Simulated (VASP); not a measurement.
A 71-atom supercell of GaN (wurtzite) holds C on the Ga site with a neighbouring N vacancy in charge state +1. It is relaxed twice, with the total moment held at 1 and at 3 μB. Level of theory: PBE GGA, VASP's PBE PAW potentials (set 64) (plane waves; VASP). Run with PREC = Normal, LREAL = Auto, ISYM = 0, NELECT = 283.0, EDIFF = 1E-5, 400 eV cut-off, 1×1×1 Γ-centred mesh, Gaussian smearing of 0.050 eV, potentials Ga N C.

The cell is charged, with a uniform compensating background. The supercell is sampled at Γ alone, which is coarse: total energies, pressure and levels can be off, energies of defects by several tenths of an eV.

**Question.** Which spin state lies lower, and by how much?

**Answer.** The state with 1 μB lies lower, by 2.43 eV.

The cell is a supercell with a defect, built from GaN (wurtzite).
